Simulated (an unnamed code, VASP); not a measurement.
# Y (Y strained to the junction's net): VASP beside the unnamed code

One calculation is typed for both programs; each brings its own data sets. How far apart do they land? The structure shown is the end of the unnamed-code relaxation below.

Program: the unnamed code. Level of theory: plane waves, with VASP 6.6.1 beside it; PBE with D3(BJ). Results are calculated unless marked as measured.

## 1. The structure

It takes space group P6_3/mmc (No. 194, hexagonal). Conventional cell: a = 3.640 Å, b = 3.640 Å, c = 5.587 Å, α = 90.00°, β = 90.00°, γ = 120.00°. Nearest to Y lie 12 Y at 3.50 to 3.64 Å.

## 2. The unnamed code: relaxation, PBE with D3(BJ)

The unnamed code runs on its default PAW (the set named soft_2) files.

This run makes the geometry at which the two programs are then compared.

input.yaml

```yaml
crystal:
  lattice:
    - [3.64, 0.0, 0.0]
    - [-1.82, 3.1523324698, 0.0]
    - [0.0, 0.0, 5.6916885246]
  atoms:
    - { symbol: "Y", position: [0.0, 0.0, 0.0] }
    - { symbol: "Y", position: [0.3333333333, 0.6666666667, 0.5] }
kpoints:
  mp_grid: { grid: [12, 12, 6] }
scf:
  occupations: { method: fermi_dirac, width: 0.1 }
  max_iter: 150
hamiltonian:
  xc: pbe
  dispersion: d3bj
relax:
  f_tol: 0.01
  max_steps: 40
  cell: { fix: [a, b, angles] }
```

Launch:

```sh
dft run input.yaml --threads 8 --pin off --max-ram 16384MiB --backend cpu --events-out ev --progress --plain --runs-dir out
```

Numbers of over 12 decimals in the logs are rounded to 6 here.

Log:

```text
Engine: dft, aarch64-unknown-linux-gnu
Pseudopotentials: kind: paw
Pseudopotential: Y, paw, valence charge 11, recommended cutoff 420 eV (normal), Y.paw
Functional definition: PBE
  parameter kappa = 0.804
  parameter beta = 0.066725
  exchange = pbe_x(kappa = kappa, mu = beta*pi^2/3)
  correlation = pbe_c(beta = beta)
Crystal: 2 atoms, lattice volume = 65.309 Å³
Basis set: ecut = 420 eV, 1243 PW (Γ), exchange–correlation on 50×50×80 points (8 copies of the dense FFT grid, shifted against one another)
Bands: 15, of which v1, the nominal top of the filled ones, is band 11 counted from 1 (10 counted from 0)
Symmetry: 24 space group operations
Space group: P63/mmc (ITA 194), of the structure as read, at distance tolerance 4.0e-5 Å
k-points: 76 of 864
Non-local potential: Y, projectors of the file, l = 0: 3, l = 1: 2, l = 2: 2, l = 3: 1
PAW form: soft (Blöchl's): semilocal exchange-correlation on the pseudo side does not see the compensation charge
PAW one-centre angular grid: Y, 590 points (default); XC on 64 Gauss nodes
Initial density: superposition of atomic densities (neutral atoms: chi_scale 0, normalization atom), corrected by the library's trained network
Initial wavefunctions: pseudopotential atomic-orbital guess
Functional: x = pbe(κ = 0.804, μ = 0.219515), c = pbe(β = 0.066725)
SCF iter   1: F=—  HF=-7698.072696 eV  |F-HF|=—  |Δ(HF+E_count)|=         —  Δρ=1.59e-3  dr2=1.28e-3  ethr=1.77e-3  ⟨swp⟩=4.4  Hψ=4988  notcnv=0
preconditioner: auto → Kerker (q_TF=auto, 2.276 Å⁻¹)  [metal: Δε(μ)=0.014 eV  Ē_g=2.547 eV  σ=0.100 eV  W_gap=0.04  n_scr=10 (ndim 8)  ℏωp=11.3 eV  f_vac=0.000  D(μ)=3.74/eV (n_scr^D=34)]
SCF iter   2: F=—  HF=-7698.073172 eV  |F-HF|=—  |Δ(HF+E_count)|=   4.76e-4  Δρ=1.04e-3  dr2=5.31e-4  ethr=5.80e-6  ⟨swp⟩=2.3  Hψ=2656  notcnv=0
SCF iter   3: F=—  HF=-7698.073527 eV  |F-HF|=—  |Δ(HF+E_count)|=   3.55e-4  Δρ=2.33e-4  dr2=4.55e-5  ethr=2.41e-6  ⟨swp⟩=2.2  Hψ=1506  notcnv=0
SCF iter   4: F=—  HF=-7698.073510 eV  |F-HF|=—  |Δ(HF+E_count)|=   1.62e-5  Δρ=1.36e-4  dr2=8.41e-6  ethr=2.07e-7  ⟨swp⟩=2.5  Hψ=1732  notcnv=0
iter 5 did not close the SCF: its close was put off for the readings that it lacked (scf_convergence_deferred on its scf_iter line)
SCF iter   5: F=-7698.073510 eV  HF=-7698.073510 eV  |F-HF|=2.89e-8  |Δ(HF+E_count)|=   4.35e-8  Δρ=1.16e-5  dr2=4.51e-8  ethr=3.82e-8  ⟨swp⟩=2.1  Hψ=1860  notcnv=0
SCF iter   6: F=-7698.073510 eV  HF=-7698.073510 eV  |F-HF|=4.94e-9  |Δ(HF+E_count)|=   3.64e-8  Δρ=3.99e-6  dr2=7.89e-9  ethr=2.05e-10  ⟨swp⟩=1.7  Hψ=3852  notcnv=0
SCF 1 converged in 6 iterations: F = -7698.073510 eV  dr2 = 7.89e-9
  greatest PAW one-centre occupation: 0.994 electrons in one spin orbital (limit 2), on the Y atom at site 1 (counted from 0), in its partial waves of l = 0
relax step   1: F+E_penalty+E_count = -7698.07351042 eV  Δ(F+E_penalty+E_count) = +0.000e0 eV  max|allowed force component| = 1.388e-17 eV/Å  Δτ_max = 0.0000 Å  P = -1.349 GPa  Ω = 65.309 Å³  fix = [a, b, alpha, beta, gamma]  reactions: a -1.308, b -1.308 GPa  (6 SCF iters, dr2 threshold 1.00e-7 eV, accepted)
[...]
relax step   2: F+E_penalty+E_count = -7698.07879390 eV  Δ(F+E_penalty+E_count) = -5.283e-3 eV  max|allowed force component| = 1.850e-17 eV/Å  Δτ_max = 0.0000 Å  P = -0.748 GPa  Ω = 64.302 Å³  energy of the carried Pulay correction = +2.435e-5 eV  fix = [a, b, alpha, beta, gamma]  reactions: a -1.008, b -1.008 GPa  (4 SCF iters, dr2 threshold 2.00e-7 eV, accepted)
[...]
relax step   3: F+E_penalty+E_count = -7698.07892963 eV  Δ(F+E_penalty+E_count) = -1.357e-4 eV  max|allowed force component| = 1.087e-16 eV/Å  Δτ_max = 0.0000 Å  P = -0.629 GPa  Ω = 64.111 Å³  energy of the carried Pulay correction = +2.906e-5 eV  fix = [a, b, alpha, beta, gamma]  reactions: a -0.948, b -0.948 GPa  (3 SCF iters, dr2 threshold 1.31e-7 eV, accepted)
[...]
relax step   4: F+E_penalty+E_count = -7698.07889844 eV  Δ(F+E_penalty+E_count) = +3.119e-5 eV  max|allowed force component| = 1.041e-16 eV/Å  Δτ_max = 0.0000 Å  P = -0.629 GPa  Ω = 64.111 Å³  fix = [a, b, alpha, beta, gamma]  reactions: a -0.948, b -0.948 GPa  stress off target by 9.91e-3 GPa on what of the cell is left free  SCF on the basis re-selected at this cell (its energy is not comparable with the rows above)  (4 SCF iters)
basis re-selected at this cell: Δ(F+E_penalty+E_count) = +3.119e-5 eV, ΔP = +0.000 GPa vs the last step (what re-selecting the basis moved, of the pressure what is left beyond the Pulay correction that the steps carried, after the strain that the cell walked since its last selection, with what the two solves' SCF thresholds leave and, on support functions, any second-order correction that the steps lacked; it is no m [...]
SCF converged after 4 iterations
Free energy (F): -7698.078898 eV
Harris-Foulkes:  -7698.078898 eV  (|F-HF|=1.82e-12)
Internal energy: -7697.963393 eV  (E = F + TS)
E sigma→0 (E₀):  -7698.021146 eV
Entropy (-TS):   -0.115505 eV (-57.753 meV/atom)
Fermi energy:    9.602336 eV
--- Per-component energies (eV) ---
  E_band       = -236.726831
  E_kinetic    = 609.886278
  E_local      = -1211.719821  (includes V_loc(G=0)·N_el)
  E_nonlocal   = 100.378033
  E_hartree    = 384.394949
  E_xc         = -346.133551
  E_vxc        = -397.428967  (∫ρ·V_xc dr)
  E_paw        = -5650.778550  (= ΣΔE_a)
  E_vpaw       = -106.632199  (= ΣTr[D̂ρ^β])
  E_aug_tail   = 0.000007  (compensation charges beyond the density's cutoff)
  E_ewald      = -1583.303558
  E_disp       = -0.687181  (pairwise vdW)
  E_smearing   = -0.115505  (= −TS)
  E_closure    = -0.000000  (closes the sum)
  Σ components = -7698.078898   (vs F -7698.078898, Δ=0.00e0)
--- Forces (eV/Å), atoms counted from 1 ---
  atom   1  Y      0.00000000     0.00000000     0.00000000
  atom   2  Y     -0.00000000    -0.00000000     0.00000000
  max |Σ_I F_I| component: 9.25e-18 eV/Å
--- Stress (GPa, compression-positive) ---
       -0.947809      -0.000000       0.000000
        0.000000      -0.947809       0.000000
        0.000000       0.000000       0.009907
  P = ⅓ Tr σ = -0.6286 GPa (-6.286 kbar)
--- Relaxed structure (3 steps of the walk, 3 accepted, 1 SCFs on fresh bases) ---
  F+E_penalty+E_count = -7698.07889844 eV   max|allowed force component| = 1.041e-16 eV/Å   (the final SCF, on the basis selected at the relaxed cell)
  cell:  # Å, volume = 64.1105 Å³
    - [3.640000, 0, 0.0]
    - [-1.820000, 3.152332, 0.0]
    - [0.0, 0.0, 5.587224]
  atoms:
    - { symbol: Y, position: [9.25185853962003e-18, -5.08852219630634e-17, 0.0] }
    - { symbol: Y, position: [0.333333, 0.666667, 0.5] }
```

Wall time 3 s (8 threads of Arm Neoverse V1, shared host); peak memory 0.43 GiB.

In the SCF lines HF is the Harris–Foulkes energy and dr2 the Hartree energy of the density residual, in eV; the loop may stop once dr2 is under the threshold and the program's other checks hold. Hψ counts applications of the Hamiltonian.

## 3. VASP: single point, PBE with D3(BJ)

The same cell, functional, mesh and smearing now go to VASP, with its own data sets.

Lines of VASP's logs that name or quote its potential files are left out.

INCAR

```
SYSTEM = Y
PREC = Accurate ; ENCUT = 520
EDIFF = 1E-6 ; ISMEAR = -1
SIGMA = 0.1 ; LREAL = .FALSE.
LASPH = .TRUE. ; NELM = 60
ALGO = Normal ; ISIF = 2
LWAVE = .FALSE. ; LCHARG = .FALSE.
GGA = PE ; IVDW = 12
NBANDS = 18
```

POSCAR

```
Y
1.0
    3.6400000000      0.0000000000      0.0000000000
   -1.8200000000      3.1523324698      0.0000000000
    0.0000000000      0.0000000000      5.5872238314
Y
2
Direct
    0.0000000000      0.0000000000      0.0000000000
    0.3333333333      0.6666666667      0.5000000000
```

KPOINTS

```
Automatic mesh
0
G
  12 12 6
  0 0 0
```

Potentials, in the order of the species: Y_sv (PBE family, release 64).

Launch:

```sh
mpirun -np 1 vasp_std > vasp.out
```

Log:

```text
[banner, memory and clock lines left out]
POSCAR found type information on POSCAR Y
 POSCAR found :  1 types and       2 ions
 LDA part: xc-table for (Slater+PW92), standard interpolation
 POSCAR, INCAR and KPOINTS ok, starting setup
 FFT: planning ... GRIDC
 FFT: planning ... GRID_SOFT
 FFT: planning ... GRID
 WAVECAR not read
 entering main loop
N       E                     dE             d eps       ncg     rms          rms(c)
DAV:   1     0.812024121974E+02    0.81202E+02   -0.11369E+04  2736   0.117E+03
DAV:   2    -0.729934761870E+01   -0.88502E+02   -0.87093E+02  3414   0.251E+02
DAV:   3    -0.131398945305E+02   -0.58405E+01   -0.57920E+01  4616   0.385E+01
DAV:   4    -0.132923543097E+02   -0.15246E+00   -0.15226E+00  3424   0.641E+00
DAV:   5    -0.132967673334E+02   -0.44130E-02   -0.44117E-02  3862   0.812E-01    0.335E+01
DAV:   6    -0.129813488678E+02    0.31542E+00   -0.41483E-01  2998   0.394E+00    0.207E+01
DAV:   7    -0.129338789522E+02    0.47470E-01   -0.82346E-01  3584   0.511E+00    0.186E+00
DAV:   8    -0.129231424002E+02    0.10737E-01   -0.15868E-01  3376   0.225E+00    0.127E+00
DAV:   9    -0.129221967172E+02    0.94568E-03   -0.42556E-03  3704   0.398E-01    0.460E-01
DAV:  10    -0.129223766813E+02   -0.17996E-03   -0.18471E-03  2962   0.376E-01    0.343E-01
DAV:  11    -0.129223167225E+02    0.59959E-04   -0.11859E-04  3614   0.908E-02    0.682E-02
DAV:  12    -0.129223096465E+02    0.70760E-05   -0.27687E-05  2986   0.443E-02    0.130E-02
DAV:  13    -0.129223112971E+02   -0.16506E-05   -0.34834E-06  2834   0.146E-02    0.359E-03
DAV:  14    -0.129223114769E+02   -0.17985E-06   -0.21226E-07  1636   0.427E-03
   1 F= -.13609218E+02 E0= -.13551509E+02  d E =-.115418E+00
```

Parts of OUTCAR (step 3):

```text
 ion  position               nearest neighbor table
   1  0.000  0.000  0.000-   2 3.50   2 3.50   2 3.50   2 3.50   2 3.50   2 3.50
   2  0.333  0.667  0.500-   1 3.50   1 3.50   1 3.50   1 3.50   1 3.50   1 3.50

----------------------------------------------------------------------------------------

  volume of cell :      64.1105

  direct lattice vectors                    reciprocal lattice vectors
     3.640000000  0.000000000  0.000000000     0.274725275  0.158612711  0.000000000
    -1.820000000  3.152332470  0.000000000     0.000000000  0.317225423  0.000000000
     0.000000000  0.000000000  5.587223831     0.000000000  0.000000000  0.178979764

 Following reciprocal coordinates:
            Coordinates               Weight
  0.000000  0.000000  0.000000      1.000000
  0.083333  0.000000  0.000000      6.000000
  0.166667  0.000000  0.000000      6.000000
  0.250000  0.000000  0.000000      6.000000
  0.333333  0.000000  0.000000      6.000000
  0.416667  0.000000  0.000000      6.000000
  0.500000  0.000000  0.000000      3.000000
  0.083333  0.083333  0.000000      6.000000
  0.166667  0.083333  0.000000     12.000000
  0.250000  0.083333  0.000000     12.000000
  0.333333  0.083333  0.000000     12.000000
  0.416667  0.083333  0.000000     12.000000
  0.166667  0.166667  0.000000      6.000000
  0.250000  0.166667  0.000000     12.000000
  0.333333  0.166667  0.000000     12.000000
  0.416667  0.166667  0.000000      6.000000
[...]
13       4.5698      0.00000
     14       4.6386      0.00000
     15       5.1810      0.00000
     16       6.4338      0.00000
     17       6.5220      0.00000
     18       7.2302      0.00000

 k-point    14 :       0.2500    0.1667    0.0000
  band No.  band energies     occupation
      1     -39.4603      2.00000
      2     -39.4161      2.00000
      3     -19.6260      2.00000
      4     -19.5865      2.00000
      5     -19.5375      2.00000
      6     -19.4111      2.00000
      7     -19.2971      2.00000
      8     -19.2899      2.00000
      9       0.7282      2.00000
     10       2.5575      1.99212
     11       2.6289      1.98396
     12       2.9129      1.75683
     13       4.3465      0.00001
     14       4.7753      0.00000
     15       4.9186      0.00000
     16       6.8693      0.00000
     17       7.3068      0.00000
     18       8.0128      0.00000

 k-point    15 :       0.3333    0.1667    0.0000
  band No.  band energies     occupation
      1     -39.4472      2.00000
      2     -39.4179      2.00000
      3     -19.6477      2.00000
      4     -19.5610      2.00000
      5     -19.5512      2.00000
      6     -19.4608      2.00000
      7     -19.3395      2.00000
      8     -19.3164      2.00000
      9       1.4250      2.00000
     10       2.3679      1.99881
     11       2.4129      1.99814
     12       2.8564      1.85413
     13       4.2800      0.00002
     14       4.6535      0.00000
     15       5.1816      0.00000
     16       7.4323      0.00000
     17       7.9229      0.00000
     18       8.5795      0.00000

 k-point    16 :       0.4167    0.1667    0.0000
  band No.  band energies     occupation
      1     -39.4411      2.00000
      2     -39.4199      2.00000
      3     -19.6697      2.00000
      4     -19.5510      2.00000
      5     -19.5275      2.00000
      6     -19.4847      2.00000
      7     -19.3673      2.00000
      8     -19.3232      2.00000
      9       1.7746      2.00000
     10       2.2439      1.99966
     11       2.3366      1.99913
     12       2.8049      1.91024
     13       4.3035      0.00001
     14       4.5134      0.00000
     15       5.4065      0.00000
     16       7.9123      0.00000
     17       8.1877      0.00000
     18       8.5905      0.00000

 [... further k-points ...]

------------------------ aborting loop because EDIFF is reached ----------------------------------------

 Edisp (eV)   -0.68691

 E8    (eV) :    -0.3623

  FORCE on cell =-STRESS in cart. coord.  units (eV):
  Direction    XX          YY          ZZ          XY          YZ          ZX
  --------------------------------------------------------------------------------------
  augment    24.28260    24.28260    24.42075     0.00000     0.00000     0.00000
  -------------------------------------------------------------------------------------
  Total      -0.42632    -0.42632    -0.04140     0.00000     0.00000     0.00000
  in kB     -10.65399   -10.65399    -1.03459     0.00000     0.00000     0.00000
  external pressure =       -7.45 kB  Pullay stress =        0.00 kB

 VOLUME and BASIS-vectors are now :
 -----------------------------------------------------------------------------
  energy-cutoff  :      520.00
  volume of cell :       64.11
      direct lattice vectors                 reciprocal lattice vectors
     3.640000000  0.000000000  0.000000000     0.274725275  0.158612711  0.000000000
    -1.820000000  3.152332470  0.000000000     0.000000000  0.317225423  0.000000000
     0.000000000  0.000000000  5.587223831     0.000000000  0.000000000  0.178979764

 POSITION                                       TOTAL-FORCE (eV/Angst)
 -----------------------------------------------------------------------------------
      0.00000      0.00000      0.00000        -0.000000      0.000000      0.000000
     -0.00000      2.10155      2.79361         0.000000      0.000000      0.000000
 -----------------------------------------------------------------------------------
    total drift:                                0.000000     -0.000000     -0.000000

  FREE ENERGIE OF THE ION-ELECTRON SYSTEM (eV)
  ---------------------------------------------------
  free  energy   TOTEN  =       -13.6092176664 eV

  energy  without entropy=      -13.4937993872  energy(sigma->0) =      -13.55150853

[... 8 further parts left out ...]
```

The run ends at a pressure of -0.74 GPa.

## 4. Side by side

Known differences besides the potentials themselves: the cutoff is 420 eV in the unnamed code and 520 eV in VASP; the unnamed code's pressure holds a Pulay correction, VASP's none. Total energies have different zeros and are not compared.

The two programs side by side:

| quantity | unnamed code | VASP | difference |
| --- | --- | --- | --- |
| pressure (GPa) | -0.63 | -0.74 | +0.12 |

## 5. What came out

| Quantity | Value |
| --- | --- |
| difference in pressure (single point, PBE with D3(BJ)) | 0.12 GPa |

What this shows: The difference in pressure is 0.12 GPa (single point, PBE with D3(BJ)), within the 1 GPa picked in this series as the mark of a large difference. 1 further pair of this series is not shown here. Such differences can come from data sets, numerical settings and the points named under the comparisons, not from the functional's error against experiment.

[Lines on the potential files, build, host, timing and source positions are cut from VASP's logs without a mark.]

[Logs are printed without paths, hosts, clocks, repeated set-up lines and the standing remarks that a program may print on its own settings, such as how far it seeks lower states.]

[Hosts, paths, dates, database ids (printed as entryN), source tags and the programs' standing remarks are cut or masked in the printed files.]

[VASP runs that did not converge can be left out without a line of their own.]
